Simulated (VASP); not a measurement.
Output of a VASP run:

OUTCAR:
```
 ion  position               nearest neighbor table
   1  0.000  0.000  0.000-   2 2.18   2 2.18   2 2.18   2 2.18   3 2.18   3 2.18   3 2.18   3 2.18
  LATTYP: Found a face centered cubic cell.
 ALAT       =     5.0342124664
 Subroutine PRICEL returns:
 Original cell was already a primitive cell.
 Subroutine GETGRP returns: Found 48 space group operations
The static configuration has the point symmetry O_h .
The dynamic configuration has the point symmetry O_h .
The overall configuration has the point symmetry O_h .
 Subroutine INISYM returns: Found 48 space group operations
 Subroutine IBZKPT returns following result:
 Found     20 irreducible k-points:

 Following reciprocal coordinates:
            Coordinates               Weight
  0.000000  0.000000  0.000000      1.000000
  0.142857  0.000000  0.000000      8.000000
  0.285714  0.000000  0.000000      8.000000
  0.428571  0.000000  0.000000      8.000000
  0.142857  0.142857  0.000000      6.000000
  0.285714  0.142857  0.000000     24.000000
  0.428571  0.142857  0.000000     24.000000
 -0.428571  0.142857  0.000000     24.000000
 -0.285714  0.142857  0.000000     24.000000
 -0.142857  0.142857  0.000000     12.000000
  0.285714  0.285714  0.000000      6.000000
  0.428571  0.285714  0.000000     24.000000
 -0.428571  0.285714  0.000000     24.000000
 -0.285714  0.285714  0.000000     12.000000
  0.428571  0.428571  0.000000      6.000000
 -0.428571  0.428571  0.000000     12.000000
  0.428571  0.285714  0.142857     24.000000
 -0.428571  0.285714  0.142857     48.000000
 -0.428571  0.428571  0.142857     24.000000
 -0.285714  0.428571  0.142857     24.000000
   k-points           NKPTS =     20   k-points in BZ     NKDIM =     20   number of bands    NBANDS=     30
   number of dos      NEDOS =    301   number of ions     NIONS =      3
   total plane-waves  NPLWV =  21952
   dimension x,y,z NGX =    28 NGY =   28 NGZ =   28
   dimension x,y,z NGXF=    56 NGYF=   56 NGZF=   56
   ions per type =               1   2
   PREC   = accura    normal or accurate (medium, high low for compatibility)
   ISTART =      0    job   : 0-new  1-cont  2-samecut
   ICHARG =      2    charge: 1-file 2-atom 10-const
   ISPIN  =      1    spin polarized calculation?
   LNONCOLLINEAR =      T non collinear calculations
   LSORBIT =      T    spin-orbit coupling
   INIWAV =      1    electr: 0-lowe 1-rand  2-diag
   ENCUT  =  520.0 eV  38.22 Ry    6.18 a.u.   6.62  6.62  6.62*2*pi/ulx,y,z
   NELM   =    100;   NELMIN=  2; NELMDL= -5     # of ELM steps
   EDIFF  = 0.1E-05   stopping-criterion for ELM
   LREAL  =      F    real-space projection
   NLSPLINE    = F    spline interpolate recip. space projectors
   LMAXMIX     =    6 max onsite mixed and CHGCAR
   VOSKOWN=      0    Vosko Wilk Nusair interpolation
   EDIFFG = 0.1E-04   stopping-criterion for IOM
   NSW    =      0    number of steps for IOM
   NBLOCK =      1;   KBLOCK =      1    inner block; outer block
   IBRION =     -1    ionic relax: 0-MD 1-quasi-New 2-CG
   NFREE  =      0    steps in history (QN), initial steepest desc. (CG)
   ISIF   =      2    stress and relaxation
   ISYM   =      2    0-nonsym 1-usesym 2-fastsym
   TEIN   =    0.0    initial temperature
   TEBEG  =    0.0;   TEEND  =   0.0 temperature during run
   SMASS  =  -3.00    Nose mass-parameter (am)
   PSTRESS=    0.0 pullay stress
   NELECT =      22.0000    total number of electrons
   EFERMI =   0.00;   METHOD = LEGACY
   ISMEAR =     0;   SIGMA  =   0.05  broadening in eV -4-tet -1-fermi 0-gaus
   IALGO  =     38    algorithm
   LDIAG  =      T    sub-space diagonalisation (order eigenvalues)
   IMIX   =      4    mixing-type and parameters
     AMIX     =   0.40;   BMIX     =  1.00
     AMIX_MAG =   1.60;   BMIX_MAG =  1.00
     AMIN     =   0.10
   METAGGA = R2SCAN    functional components
   VOSKOWN =     0    Vosko Wilk Nusair interpolation
   LHFCALC =     F    Hartree Fock is set to
   LHFONE  =     F    Hartree Fock one center treatment
...
```

### OSZICAR
```
       N       E                     dE             d eps       ncg     rms          rms(c)
DAV:   1     0.811518082508E+02    0.81152E+02   -0.12884E+04  1200   0.151E+03
DAV:   2    -0.743825791012E+02   -0.15553E+03   -0.15085E+03  1514   0.379E+02
DAV:   3    -0.811917888534E+02   -0.68092E+01   -0.67827E+01  1470   0.713E+01
DAV:   4    -0.812536071368E+02   -0.61818E-01   -0.61779E-01  1548   0.743E+00
DAV:   5    -0.812541768578E+02   -0.56972E-03   -0.56966E-03  1478   0.669E-01    0.597E+01
DAV:   6    -0.686319440125E+02    0.12622E+02   -0.14271E+01  1306   0.335E+01    0.444E+01
DAV:   7    -0.698372682049E+02   -0.12053E+01   -0.25936E+00  1458   0.149E+01    0.281E+01
DAV:   8    -0.694873575078E+02    0.34991E+00   -0.11304E+00  1308   0.129E+01    0.130E+01
DAV:   9    -0.692224089219E+02    0.26495E+00   -0.28364E-01  1350   0.571E+00    0.594E+00
DAV:  10    -0.691677844179E+02    0.54625E-01   -0.20580E-01  1420   0.386E+00    0.131E+00
DAV:  11    -0.691526551027E+02    0.15129E-01   -0.27326E-02  1364   0.162E+00    0.257E-01
DAV:  12    -0.691492302262E+02    0.34249E-02   -0.31000E-03  1386   0.609E-01    0.333E-01
DAV:  13    -0.691507384431E+02   -0.15082E-02   -0.10732E-03  1356   0.379E-01    0.512E-02
DAV:  14    -0.691508934768E+02   -0.15503E-03   -0.94845E-05  1404   0.112E-01    0.510E-02
DAV:  15    -0.691508910868E+02    0.23900E-05   -0.38020E-06  1548   0.209E-02    0.533E-03
DAV:  16    -0.691508915193E+02   -0.43255E-06   -0.15319E-06  1214   0.113E-02
   1 F= -.69150892E+02 E0= -.69150892E+02  d E =-.465641E-12  mag=     0.0000    -0.0000     0.0000
       N       E                     dE             ncg
       N       E                     dE             ncg
       N       E                     dE             ncg
```

OUTCAR:
```
------------------------ aborting loop because EDIFF is reached ----------------------------------------
  FORCE on cell =-STRESS in cart. coord.  units (eV):
  Direction    XX          YY          ZZ          XY          YZ          ZX
  --------------------------------------------------------------------------------------
  Total        0.0135288      0.0135288      0.0135288      0.0000000      0.0000000      0.0000000
  in kB        0.6795719      0.6795719      0.6795719      0.0000000      0.0000000      0.0000000
  external PRESSURE =       0.6795719 kB  Pullay stress =       0.0000000 kB
  volume of cell :       31.90
      direct lattice vectors                 reciprocal lattice vectors
     0.000000000  2.517106233  2.517106233    -0.198640802  0.198640802  0.198640802
     2.517106233  0.000000000  2.517106233     0.198640802 -0.198640802  0.198640802
     2.517106233  2.517106233  0.000000000     0.198640802  0.198640802 -0.198640802
 POSITION                                       TOTAL-FORCE (eV/Angst)
 -----------------------------------------------------------------------------------
      0.00000      0.00000      0.00000        -0.000000     -0.000000     -0.000000
      3.77566      3.77566      3.77566         0.000000      0.000000      0.000000
      1.25855      1.25855      1.25855        -0.000000     -0.000000     -0.000000
 -----------------------------------------------------------------------------------
    total drift:                                0.000000      0.000000      0.000000
  FREE ENERGIE OF THE ION-ELECTRON SYSTEM (eV)
  ---------------------------------------------------
  free  energy   TOTEN  =       -69.1508915193 eV

  energy  without entropy=      -69.1508915193  energy(sigma->0) =      -69.15089152

 Ion:    1  E_soc:     -1.1860077

 Ion:    2  E_soc:     -0.0004801

 Ion:    3  E_soc:     -0.0004801
```
(Selected blocks of OUTCAR.)

### POSCAR
```
HfO2
1
    0.0000000000     2.5171062332     2.5171062332
    2.5171062332     0.0000000000     2.5171062332
    2.5171062332     2.5171062332     0.0000000000
Hf O
1 2
Direct
  0.0000000000   0.0000000000   0.0000000000
  0.7500000000   0.7500000000   0.7500000000
  0.2500000000   0.2500000000   0.2500000000
```

Write an INCAR and KPOINTS that could have produced this output.

This is not unique; one that fits is the input of the run itself, r2SCAN meta-GGA with spin-orbit coupling, plane waves, VASP's PBE PAW potentials (set 64).

**INCAR**
```
# general
SYSTEM     = HfO2
PREC       = Accurate
ENCUT      = 520
LREAL      = F
LASPH      = T

# electronic loop
EDIFF      = 1E-6
NELM       = 100
ALGO       = Normal
LMAXMIX    = 6
LMIXTAU    = T

# smearing
ISMEAR     = 0
SIGMA      = 0.05

# functional
METAGGA    = R2SCAN
GGA_COMPAT = F

# spin
MAGMOM     = 0 0 0 0 0 0 0 0 0
LSORBIT    = T

# output
LWAVE      = F
LCHARG     = F
```

File KPOINTS_OPT:
```
k-points along high-symmetry lines
8
Line-mode
Reciprocal
  0.000000   0.000000   0.000000 ! GAMMA
  0.500000   0.000000   0.500000 ! X

  0.500000   0.000000   0.500000 ! X
  0.625000   0.250000   0.625000 ! U

  0.375000   0.375000   0.750000 ! K
  0.000000   0.000000   0.000000 ! GAMMA

  0.000000   0.000000   0.000000 ! GAMMA
  0.500000   0.500000   0.500000 ! L

  0.500000   0.500000   0.500000 ! L
  0.500000   0.250000   0.750000 ! W

  0.500000   0.250000   0.750000 ! W
  0.500000   0.000000   0.500000 ! X
```

**KPOINTS**
```
Automatic mesh
0
G
 7 7 7
```

POTCAR, in this order: Hf_pv O (PBE.64 set). Program: vasp_ncl.

The structure comes from a computed database's HfO2 entry (Fm-3m); how it stands against other phases isn't given here. It was relaxed first.
